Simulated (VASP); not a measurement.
Output of a VASP run:

File OSZICAR:
```
       N       E                     dE             d eps       ncg     rms          rms(c)
DAV:   1     0.116127739764E+03    0.11613E+03   -0.82660E+03  1456   0.120E+03
DAV:   2     0.572043297294E+01   -0.11041E+03   -0.10436E+03  1626   0.271E+02
DAV:   3     0.271631896431E+00   -0.54488E+01   -0.54139E+01  1736   0.612E+01
DAV:   4     0.237194490895E+00   -0.34437E-01   -0.34431E-01  1586   0.511E+00
DAV:   5     0.236988460760E+00   -0.20603E-03   -0.20601E-03  1731   0.380E-01    0.471E+00
DAV:   6     0.632628112229E+00    0.39564E+00   -0.91236E-01  2120   0.134E+01    0.398E+00
DAV:   7     0.633030839508E+00    0.40273E-03   -0.12406E-01  1496   0.286E+00    0.212E+00
DAV:   8     0.633251127239E+00    0.22029E-03   -0.11730E-02  1651   0.143E+00    0.162E-01
DAV:   9     0.633408376894E+00    0.15725E-03   -0.17006E-03  1676   0.566E-01    0.489E-02
DAV:  10     0.633348391565E+00   -0.59985E-04   -0.19322E-04  1531   0.152E-01    0.333E-02
DAV:  11     0.633338903400E+00   -0.94882E-05   -0.16918E-05  1551   0.458E-02    0.912E-03
DAV:  12     0.633337265656E+00   -0.16377E-05   -0.40598E-06  1571   0.207E-02    0.288E-03
DAV:  13     0.633337395830E+00    0.13017E-06   -0.86734E-08  1132   0.262E-03    0.781E-04
DAV:  14     0.633337574209E+00    0.17838E-06   -0.29795E-08   833   0.208E-03    0.380E-04
DAV:  15     0.633337569312E+00   -0.48965E-08   -0.47659E-09   753   0.779E-04
   1 F= 0.63333757E+00 E0= 0.63333757E+00  d E =0.000000E+00
```

### OUTCAR
```
------------------------ aborting loop because EDIFF is reached ----------------------------------------
  FORCE on cell =-STRESS in cart. coord.  units (eV):
  Direction    XX          YY          ZZ          XY          YZ          ZX
  --------------------------------------------------------------------------------------
  Total        0.0007922      0.0007922      0.0007922      0.0000000      0.0000000      0.0000000
  in kB        0.0185974      0.0185974      0.0185974      0.0000000      0.0000000      0.0000000
  external PRESSURE =       0.0185974 kB  Pullay stress =       0.0000000 kB
  volume of cell :       68.25
      direct lattice vectors                 reciprocal lattice vectors
     0.000000000  3.243558276  3.243558276    -0.154151693  0.154151693  0.154151693
     3.243558276  0.000000000  3.243558276     0.154151693 -0.154151693  0.154151693
     3.243558276  3.243558276  0.000000000     0.154151693  0.154151693 -0.154151693
  FREE ENERGIE OF THE ION-ELECTRON SYSTEM (eV)
  ---------------------------------------------------
  free  energy   TOTEN  =         0.6333375693 eV

  energy  without entropy=        0.6333375693  energy(sigma->0) =        0.63333757

 total charge

# of ion       s       p       d       tot
------------------------------------------
    1        0.710   0.280   9.398  10.387
    2        1.489   2.228   0.019   3.736
--------------------------------------------------
tot          2.199   2.508   9.416  14.123
```
(Selected blocks of OUTCAR.)

### POSCAR
```
HgSe
1
   -0.0000000000     3.2435582763     3.2435582763
    3.2435582763     0.0000000000     3.2435582763
    3.2435582763     3.2435582763     0.0000000000
Hg Se
1 1
Direct
  0.0000000000   0.0000000000   0.0000000000
  0.2500000000   0.2500000000   0.2500000000
```

### Question
Reconstruct the remaining input files.

### Answer
Several could match; the one computed here: the input of the run itself, vdW-DF2, plane waves, VASP's PBE PAW potentials (set 64).

**KPOINTS**
```
kpoints
0
Gamma
11 11 11
```

### INCAR
```
! general
SYSTEM  =HgSe
PREC    =Accurate
ENCUT   =520   ! plane-wave cut-off (eV)
LREAL   =.False.   ! projection in real space or not
LASPH   =.True.

! electronic loop
EDIFF   =1E-7
NELM    =100   ! most electronic steps
ALGO    =Normal   ! blocked Davidson
LMAXMIX =6

! smearing
ISMEAR  =-5   ! tetrahedra, Bloechl

! functional
GGA     =ML
LUSE_VDW=.True.
AGGAC   =0.0
ZAB_VDW =-1.8867

! ions
ISIF    =2   ! forces and stress, cell fixed

! output
LWAVE   =.False.
LCHARG  =.True.
LORBIT  =11   ! lm-projected
NEDOS   =601   ! DOS grid
```

POTCAR, in this order: Hg Se (PBE.64 set). Program: vasp_std.

For a metal the tetrahedron method with Blöchl corrections gives inexact stress and forces.

The compound is HgSe in the zinc blende structure. It was relaxed first, which changed the volume by +21 %.
